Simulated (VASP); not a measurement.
Calculation: PBE GGA, VASP's PBE PAW potentials (set 64) (plane waves; VASP).

VASP input:

### POSCAR
```
KI(110) slab
1
    5.0828107003    -0.0000000000    -0.0000000000
   -0.0000000000     7.1881797454     0.0000000000
    0.0000000000     0.0000000000    25.4163563626
K I
4 4
Direct
  0.0000000000   0.0000000000   0.3500140000
  0.5000000000   0.5000000000   0.4500050000
  0.0000000000   0.0000000000   0.5499950000
  0.5000000000   0.5000000000   0.6499860000
  0.5000000000   0.0000000000   0.4500050000
  0.0000000000   0.5000000000   0.3500140000
  0.5000000000   0.0000000000   0.6499860000
  0.0000000000   0.5000000000   0.5499950000
```

### KPOINTS
```
Automatic mesh
0
Gamma
4 3 1
0 0 0
```

### INCAR
```
! general
SYSTEM  = KI(110) slab
PREC    = Normal
ENCUT   = 400
LREAL   = .False.
LASPH   = .True.

! electronic loop
EDIFF   = 1E-5
NELM    = 100
NELMIN  = 4
ALGO    = Normal
LMAXMIX = 4

! smearing
ISMEAR  = 0
SIGMA   = 0.05

! functional
GGA     = PE

! ions
IBRION  = 2
NSW     = 50
ISIF    = 2
EDIFFG  = -0.03

! output
LWAVE   = .True.
LCHARG  = .False.

! other
LDIPOL  = .True.
IDIPOL  = 3
DIPOL   = 0.5 0.5 0.5
```

POTCAR, in this order: K_sv I (PBE.64 set). Program: vasp_std.

Unless said otherwise, spin-orbit coupling is left out, though it shifts the bands of the heavy elements here.

Estimate the energy per atom (σ→0), band gap (on the k-mesh).

```yaml
energy per atom (σ→0): -2.687 eV/atom
band gap (on the k-mesh): 3.45 eV
```

**OSZICAR**
```
...
DAV:   8    -0.214967051180E+02   -0.10260E-03   -0.18057E-05   386   0.159E-02    0.211E-02
DAV:   9    -0.214968314860E+02   -0.12637E-03   -0.25623E-05   384   0.130E-02    0.561E-03
DAV:  10    -0.214969168969E+02   -0.85411E-04   -0.21332E-05   386   0.104E-02    0.523E-03
DAV:  11    -0.214969466237E+02   -0.29727E-04   -0.41948E-06   360   0.484E-03    0.411E-03
DAV:  12    -0.214969603814E+02   -0.13758E-04   -0.16835E-06   312   0.302E-03    0.220E-03
DAV:  13    -0.214969706113E+02   -0.10230E-04   -0.23444E-06   326   0.293E-03    0.816E-04
DAV:  14    -0.214969711582E+02   -0.54696E-06   -0.31894E-07   336   0.149E-03
  11 F= -.21496971E+02 E0= -.21496971E+02  d E =-.699038E-02
```

The cell is a thin slab with vacuum, built from KI (rock salt): (110) face.
